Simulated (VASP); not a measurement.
Here is the system:

```
CELL_PARAMETERS angstrom
      1.36983    -2.37262     0.00000
      1.36983     2.37262     0.00000
      0.00000     0.00000     4.42753
ATOMIC_POSITIONS crystal
  Re 0.33333 0.66667 0.25000
  Re 0.66667 0.33333 0.75000
```

Level of theory: LDA (Ceperley-Alder, Perdew-Zunger), VASP's LDA PAW potentials (set 64) (plane waves; VASP 6.6.1). Numerical set-up: 480 eV cut-off, 18×18×10 Γ-centred mesh, first-order Methfessel-Paxton smearing of 0.10 eV, potentials Re.

Each row applies one change to this cell, which was relaxed at other settings and keeps the small stress of the first row; at a fixed cut-off the stress holds a Pulay part, so it need not integrate to ΔE exactly. Stress is in GPa, positive when the cell is compressed.

```
change                                 ΔE (meV/atom)   σxx   σyy    σzz  largest shear component, with its sign (GPa)  largest force (eV/Å)
-------------------------------------  -------------  ----  ----  -----  --------------------------------------------  --------------------
none                                             0.0  0.10  0.10  -0.73                                          0.00                 0.000
atom 2 (Re) moved by 0.020 Å along x             0.4  0.11  0.14  -0.76                                         -0.43                 0.085
atom 2 (Re) moved by -0.020 Å along x            0.4  0.11  0.14  -0.76                                          0.43                 0.085
atom 2 (Re) moved by 0.040 Å along x             1.7  0.14  0.23  -0.76                                         -0.79                 0.180
atom 2 (Re) moved by -0.040 Å along x            1.7  0.14  0.23  -0.76                                          0.79                 0.180
atom 2 (Re) moved by 0.070 Å along x             5.5  0.24  0.44  -0.67                                         -1.30                 0.328
atom 2 (Re) moved by -0.070 Å along x            5.5  0.24  0.44  -0.67                                          1.30                 0.328
atom 2 (Re) moved by 0.100 Å along x            11.6  0.36  0.82  -0.60                                         -1.90                 0.477
atom 2 (Re) moved by -0.100 Å along x           11.6  0.36  0.82  -0.60                                          1.90                 0.477
atom 2 (Re) moved by 0.140 Å along x            23.1  0.50  1.58  -0.40                                         -2.64                 0.666
atom 2 (Re) moved by -0.140 Å along x           23.1  0.50  1.58  -0.40                                          2.64                 0.666
atom 2 (Re) moved by 0.180 Å along x            38.1  0.68  2.39   0.13                                         -3.40                 0.848
atom 2 (Re) moved by -0.180 Å along x           38.1  0.68  2.39   0.13                                          3.40                 0.848
```

Failed runs are left out, and for metals the shear rows, which the mesh's noise covers.

The compound is Re in the hcp structure.
